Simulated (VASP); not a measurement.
```
MnSb
1.0
    2.01515    -3.49034     0.00000
    2.01515     3.49034     0.00000
    0.00000     0.00000     5.52847
Mn Sb
2 2
Direct
  0.00000   0.00000   0.50000
  0.00000   0.00000   0.00000
  0.33333   0.66667   0.25000
  0.66667   0.33333   0.75000
```
Starting moments (μB, in the order of the record's atoms Mn Mn Sb Sb): 3.3 3.3 -0.1 -0.1.

Calculation: revTPSS meta-GGA, VASP's PBE PAW potentials (set 64) (plane waves; VASP). Settings: 520 eV cut-off, 10×10×6 Γ-centred mesh, tetrahedra with Blöchl corrections, potentials Mn_pv Sb.

Problem. Give the spin-up energies of bands 11 to 24 at the high-symmetry points, in eV from the Fermi level.

Solution. 
| band | Γ | M | K | A | L | H |
|---|---|---|---|---|---|---|
| 11 | -4.28 | -4.01 | -4.80 | -3.60 | -3.58 | -4.75 |
| 12 | -3.57 | -3.69 | -3.63 | -3.60 | -3.58 | -4.75 |
| 13 | -3.24 | -3.35 | -3.63 | -3.36 | -3.28 | -3.31 |
| 14 | -3.24 | -3.21 | -3.03 | -3.36 | -3.28 | -3.31 |
| 15 | -2.82 | -2.78 | -2.60 | -2.77 | -2.63 | -2.78 |
| 16 | -2.82 | -2.62 | -2.60 | -2.77 | -2.63 | -2.78 |
| 17 | -1.91 | -2.56 | -2.21 | -2.77 | -2.48 | -2.45 |
| 18 | -1.91 | -2.50 | -2.04 | -2.77 | -2.48 | -2.45 |
| 19 | -0.32 | -2.10 | -2.04 | -0.29 | -2.33 | -1.85 |
| 20 | 0.57 | -1.92 | -1.91 | -0.29 | -2.33 | -1.85 |
| 21 | 0.57 | -1.91 | -0.80 | 2.00 | 0.14 | -1.74 |
| 22 | 2.54 | -0.58 | -0.80 | 2.00 | 0.14 | -1.74 |
| 23 | 2.54 | 0.98 | 0.33 | 2.00 | 1.52 | 3.52 |
| 24 | 2.89 | 3.42 | 0.33 | 2.00 | 1.52 | 3.52 |

Problem. Give the spin-down energies of bands 11 to 24 at the high-symmetry points, in eV from the Fermi level.

Solution. 
```tsv
band	Γ	M	K	A	L	H
11	-2.84	-3.12	-3.87	-1.91	-2.32	-4.38
12	-1.20	-2.68	-2.65	-1.91	-2.32	-4.38
13	-0.19	-2.46	-2.65	-1.91	-1.75	-1.40
14	-0.19	-2.32	-2.08	-1.91	-1.75	-1.40
15	0.19	-1.40	-0.42	0.45	0.23	0.33
16	0.19	0.36	0.55	0.45	0.23	0.33
17	0.66	0.62	0.55	0.45	0.80	0.64
18	0.66	0.72	0.64	0.45	0.80	0.64
19	1.62	0.89	1.36	0.99	0.81	1.12
20	1.62	1.49	1.36	0.99	0.81	1.12
21	2.82	1.70	1.70	3.33	2.08	1.49
22	2.92	2.08	1.70	3.33	2.08	1.49
23	3.04	3.38	2.52	3.33	3.21	4.61
24	4.26	4.88	2.52	3.33	3.21	4.61
```

It has no gap at this level: it comes out as a metal or semimetal.

The compound is MnSb in the NiAs type structure. It was relaxed first, which changed the volume by -9 %.
